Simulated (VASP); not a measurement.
Method: PBE GGA, VASP's PBE PAW potentials (set 64) (plane waves; VASP).

The input files of a VASP run:

### KPOINTS
```
kpoints
0
Gamma
 4 4 1
```

**INCAR**
```
! general
SYSTEM  = Si on Ti
PREC    = Normal
ENCUT   = 350
LREAL   = Auto
LASPH   = .TRUE.
SYMPREC = 1E-4

! electronic loop
EDIFF   = 1E-6
NELM    = 100
NELMIN  = 4
ALGO    = Normal
LMAXMIX = 4

! smearing
ISMEAR  = 1
SIGMA   = 0.1

! functional
GGA     = PE

! output
LWAVE   = .FALSE.
LCHARG  = .FALSE.
LORBIT  = 11
LVHAR   = .TRUE.

! other
LDIPOL  = .TRUE.
IDIPOL  = 3
DIPOL   = 0.5 0.5 0.5
```

### POSCAR
```
Si on Ti
1
    7.6805940000     0.0000000000     0.0000000000
   -3.8402970000     6.6515890000     0.0000000000
    0.0000000000     0.0000000000    31.2750760000
Ti Si
28 24
Direct
  0.2405581413   0.0450748212   0.2457823858
  0.2266067387   0.0457549203   0.3911320379
  0.1959312303   0.2367042953   0.3136509023
  0.1944039760   0.2379358968   0.4688525829
  0.3787963552   0.4765806161   0.2449960009
  0.3590358817   0.4655747396   0.3936852251
  0.3333330000   0.6666670000   0.3153198339
  0.3333330000   0.6666670000   0.4711710999
  0.5234193839   0.9022157391   0.2449960009
  0.5344252604   0.8934611421   0.3936852251
  0.4688387703   0.0801857356   0.3152583695
  0.4643617776   0.0955336286   0.4578361513
  0.6666670000   0.3333330000   0.2506831381
  0.6666670000   0.3333330000   0.3891725845
  0.6113469653   0.5311612297   0.3152583695
  0.6311718510   0.5356382224   0.4578361513
  0.8045166799   0.7594418587   0.2457823858
  0.8191481815   0.7733932613   0.3911320379
  0.7632957047   0.9592269350   0.3136509023
  0.7620641032   0.9564680791   0.4688525829
  0.9549251788   0.1954833201   0.2457823858
  0.9542450797   0.1808518185   0.3911320379
  0.9198142644   0.3886530347   0.3152583695
  0.9044663714   0.3688281490   0.4578361513
  0.0977842609   0.6212036448   0.2449960009
  0.1065388579   0.6409641183   0.3936852251
  0.0407730650   0.8040687697   0.3136509023
  0.0435319209   0.8055960240   0.4688525829
  0.3410214910   0.1490950354   0.5517145968
  0.0000000000   0.0000000000   0.5354454367
  0.1664860100   0.3244711971   0.6584433079
  0.3346257515   0.1625531870   0.6303613590
  0.0000000000   0.0000000000   0.7541142023
  0.1714099716   0.3364074779   0.7354104344
  0.3333330000   0.6666670000   0.5670157671
  0.0262034668   0.5390906376   0.5308886542
  0.1579861871   0.8335139900   0.6584433079
  0.3333330000   0.6666670000   0.6411915342
  0.9954509566   0.4970265129   0.7563036024
  0.1649985062   0.8285900284   0.7354104344
  0.8509049646   0.1919274556   0.5517145968
  0.5128871708   0.9737965332   0.5308886542
  0.6666670000   0.3333330000   0.6556411700
  0.8374468130   0.1720735644   0.6303613590
  0.5015755563   0.0045490434   0.7563036024
  0.6666670000   0.3333330000   0.7319884018
  0.8080725444   0.6589785090   0.5517145968
  0.4609093624   0.4871128292   0.5308886542
  0.6755288029   0.8420138129   0.6584433079
  0.8279264356   0.6653742485   0.6303613590
  0.5029734871   0.4984244437   0.7563036024
  0.6635925221   0.8350014938   0.7354104344
```

POTCAR, in this order: Ti Si (PBE.64 set). Program: vasp_std. Read from the step before: WAVECAR.

The run wrote:

**OSZICAR**
```
       N       E                     dE             d eps       ncg     rms          rms(c)
DAV:   1    -0.335376360780E+03   -0.33538E+03   -0.89317E-01  1912   0.177E+00    0.275E+00
DAV:   2    -0.576333187756E+03   -0.24096E+03   -0.11820E+03  1962   0.621E+01    0.654E+01
DAV:   3    -0.317234659111E+03    0.25910E+03   -0.45592E+02  1956   0.621E+01    0.158E+01
DAV:   4    -0.331724190143E+03   -0.14490E+02   -0.20686E+02  1616   0.245E+01    0.682E+00
DAV:   5    -0.334392197701E+03   -0.26680E+01   -0.36825E+01  1584   0.996E+00    0.232E+00
DAV:   6    -0.335246675234E+03   -0.85448E+00   -0.73303E+00  1528   0.454E+00    0.318E+00
DAV:   7    -0.335230752384E+03    0.15923E-01   -0.20694E+00  1600   0.341E+00    0.231E+00
DAV:   8    -0.335090287339E+03    0.14047E+00   -0.48337E-01  1616   0.162E+00    0.101E+00
DAV:   9    -0.335092720595E+03   -0.24333E-02   -0.64681E-02  1568   0.579E-01    0.868E-01
DAV:  10    -0.335073449180E+03    0.19271E-01   -0.32735E-02  1672   0.379E-01    0.604E-01
DAV:  11    -0.335072780814E+03    0.66837E-03   -0.27515E-03  1536   0.127E-01    0.546E-01
DAV:  12    -0.335072430322E+03    0.35049E-03   -0.18877E-04  1680   0.309E-02    0.538E-01
DAV:  13    -0.335069622025E+03    0.28083E-02   -0.17562E-03  1592   0.943E-02    0.470E-01
DAV:  14    -0.335066726103E+03    0.28959E-02   -0.26932E-03  1560   0.115E-01    0.377E-01
DAV:  15    -0.335065051291E+03    0.16748E-02   -0.16749E-03  1544   0.884E-02    0.312E-01
DAV:  16    -0.335063600805E+03    0.14505E-02   -0.41386E-03  1592   0.140E-01    0.255E-01
DAV:  17    -0.335062913748E+03    0.68706E-03   -0.21542E-03  1472   0.108E-01    0.180E-01
DAV:  18    -0.335062360875E+03    0.55287E-03   -0.74559E-04  1512   0.642E-02    0.134E-01
DAV:  19    -0.335061723295E+03    0.63758E-03   -0.11713E-03  1464   0.824E-02    0.824E-02
DAV:  20    -0.335061716306E+03    0.69890E-05   -0.41670E-04  1456   0.485E-02    0.812E-02
DAV:  21    -0.335061759512E+03   -0.43207E-04   -0.11253E-04  1488   0.303E-02    0.755E-02
DAV:  22    -0.335061754378E+03    0.51345E-05   -0.15533E-05  1360   0.875E-03    0.721E-02
DAV:  23    -0.335061527413E+03    0.22696E-03   -0.35241E-04  1280   0.313E-02    0.338E-02
DAV:  24    -0.335061512659E+03    0.14754E-04   -0.57553E-05  1560   0.148E-02    0.280E-02
DAV:  25    -0.335061501105E+03    0.11554E-04   -0.87071E-06  1344   0.640E-03    0.247E-02
DAV:  26    -0.335061476428E+03    0.24677E-04   -0.33670E-05  1424   0.120E-02    0.214E-02
DAV:  27    -0.335061468809E+03    0.76189E-05   -0.49571E-05  1496   0.143E-02    0.216E-02
DAV:  28    -0.335061468378E+03    0.43118E-06   -0.19947E-05  1664   0.101E-02    0.199E-02
DAV:  29    -0.335061468681E+03   -0.30366E-06   -0.27506E-06   816   0.330E-03
   1 F= -.33506147E+03 E0= -.33506516E+03  d E =0.110708E-01
```

**OUTCAR**
```
------------------------ aborting loop because EDIFF is reached ----------------------------------------
  FORCE on cell =-STRESS in cart. coord.  units (eV):
  Direction    XX          YY          ZZ          XY          YZ          ZX
  --------------------------------------------------------------------------------------
  Total        8.1711010      8.1710998     -1.6599030     -0.0000007     -0.0000000      0.0000000
  in kB        8.1935588      8.1935575     -1.6644651     -0.0000007     -0.0000000      0.0000000
  external PRESSURE =       4.9075504 kB  Pullay stress =       0.0000000 kB
  volume of cell :     1597.79
      direct lattice vectors                 reciprocal lattice vectors
     7.680594000  0.000000000  0.000000000     0.130198263  0.075170008  0.000000000
    -3.840297000  6.651589000  0.000000000     0.000000000  0.150340016  0.000000000
     0.000000000  0.000000000 31.275076000     0.000000000  0.000000000  0.031974343
 POSITION                                       TOTAL-FORCE (eV/Angst)
 -----------------------------------------------------------------------------------
      1.67453      0.29982      7.68686        -0.022076     -0.016818     -0.095792
      1.56476      0.30434     12.23268         0.003709      0.031223     -0.014931
      0.59585      1.57446      9.80946         0.027296     -0.055275      0.167927
      0.57939      1.58265     14.66340        -0.019342     -0.079727      0.025968
      1.07917      3.17002      7.66227        -0.003392      0.006310     -0.061569
      0.96966      3.09681     12.31254         0.049124      0.005910     -0.002323
     -0.00000      4.43439      9.86165        -0.000000     -0.000000      0.041185
     -0.00000      4.43439     14.73591        -0.000000     -0.000000     -0.029213
      0.55540      6.00117      7.66227        -0.003769     -0.006093     -0.061569
      0.67355      5.94294     12.31254        -0.029681      0.039587     -0.002323
      3.29302      0.53336      9.85973         0.026177      0.103289      0.121468
      3.19970      0.63545     14.31886         0.033070     -0.082392      0.006689
      3.84030      2.21719      7.84013        -0.000000     -0.000000     -0.091378
      3.84030      2.21719     12.17140        -0.000000     -0.000000     -0.130144
      2.65569      3.53307      9.85973         0.076363     -0.074315      0.121468
      2.79076      3.56285     14.31886        -0.087888      0.012557      0.006689
      3.26268      5.05150      7.68686        -0.003527      0.027527     -0.095792
      3.32148      5.14429     12.23268         0.025185     -0.018823     -0.014931
      2.17885      6.38038      9.80946         0.034222      0.051277      0.167927
      2.17998      6.36203     14.66340         0.078717      0.023113      0.025968
      6.58368      1.30027      7.68686         0.025603     -0.010709     -0.095792
      6.63464      1.20295     12.23268        -0.028894     -0.012399     -0.014931
      5.57218      2.58516      9.85973        -0.102540     -0.028975      0.121468
      5.53043      2.45329     14.31886         0.054819      0.069835      0.006689
     -1.63457      4.13199      7.66227         0.007161     -0.000217     -0.061569
     -1.64321      4.26343     12.31254        -0.019443     -0.045498     -0.002323
     -2.77470      5.34833      9.80946        -0.061518      0.003999      0.167927
     -2.75938      5.35849     14.66340        -0.059375      0.056614      0.025968
      2.04668      0.99172     17.25492         0.020608      0.009596     -0.006076
      0.00000      0.00000     16.74610        -0.000000     -0.000000     -0.051360
      0.03265      2.15825     20.59286        -0.040965      0.020981     -0.062082
      1.94587      1.08124     19.71460        -0.007220     -0.034957     -0.062127
      0.00000      0.00000     23.58498        -0.000000     -0.000000     -0.110569
      0.02463      2.23764     23.00002        -0.208886     -0.034562      0.012377
     -0.00000      4.43439     17.73346        -0.000000     -0.000000     -0.117760
     -1.86901      3.58581     16.60358         0.046070     -0.065918      0.085862
     -1.98751      5.54419     20.59286         0.038653      0.024987     -0.062082
     -0.00000      4.43439     20.05331        -0.000000     -0.000000     -0.016731
      5.73693      3.30602     23.65345         0.108109     -0.173712      0.077713
     -1.91475      5.51144     23.00002         0.074511      0.198182      0.012377
      5.79840      1.27662     17.25492        -0.018615      0.013048     -0.006076
      0.19961      6.47729     16.60358        -0.080122     -0.006939      0.085862
      3.84030      2.21719     20.50523        -0.000000     -0.000000     -0.064784
      5.77128      1.14456     19.71460         0.033884      0.011226     -0.062127
      3.83493      0.03026     23.65345        -0.204493     -0.006769      0.077713
      3.84030      2.21719     22.89299        -0.000000     -0.000000     -0.008559
      3.67580      4.38325     17.25492        -0.001993     -0.022645     -0.006076
      1.66940      3.24007     16.60358         0.034052      0.072857      0.085862
      1.95488      5.60073     20.59286         0.002313     -0.045968     -0.062082
      3.80373      4.42580     19.71460        -0.026664      0.023731     -0.062127
      1.94904      3.31531     23.65345         0.096384      0.180481      0.077713
      1.89013      5.55409     23.00002         0.134375     -0.163620      0.012377
 -----------------------------------------------------------------------------------
    total drift:                                0.000111     -0.000059     -0.015805
  FREE ENERGIE OF THE ION-ELECTRON SYSTEM (eV)
  ---------------------------------------------------
  free  energy   TOTEN  =      -335.0614686815 eV

  energy  without entropy=     -335.0725395001  energy(sigma->0) =     -335.06515895

 total charge

# of ion       s       p       d       tot
------------------------------------------
    1        0.572   0.453   2.407   3.432
    2        0.566   0.609   2.427   3.602
    3        0.570   0.633   2.434   3.636
    4        0.511   0.556   2.418   3.485
    5        0.572   0.461   2.403   3.436
    6        0.543   0.601   2.382   3.526
    7        0.573   0.633   2.427   3.633
    8        0.490   0.575   2.403   3.467
    9        0.572   0.461   2.403   3.436
   10        0.543   0.601   2.382   3.526
   11        0.565   0.613   2.432   3.610
   12        0.541   0.586   2.457   3.584
   13        0.570   0.476   2.416   3.462
   14        0.553   0.587   2.383   3.523
   15        0.565   0.613   2.432   3.610
   16        0.541   0.586   2.457   3.584
   17        0.572   0.453   2.407   3.432
   18        0.566   0.609   2.427   3.602
   19        0.570   0.633   2.434   3.636
   20        0.511   0.556   2.418   3.485
   21        0.572   0.453   2.407   3.432
   22        0.566   0.609   2.427   3.602
   23        0.565   0.613   2.432   3.610
   24        0.541   0.586   2.457   3.584
   25        0.572   0.461   2.403   3.436
   26        0.543   0.601   2.382   3.526
   27        0.570   0.633   2.434   3.636
   28        0.511   0.556   2.418   3.485
   29        0.763   0.872   0.000   1.634
   30        0.760   0.965   0.000   1.725
   31        0.767   0.896   0.000   1.663
   32        0.769   0.900   0.000   1.669
...
```
(Selected blocks of OUTCAR.)

This is a static run, converged electronically, on a structure that is not fully relaxed: forces reach 0.22 eV/Å.

The cell is a stack of two materials on one in-plane lattice.
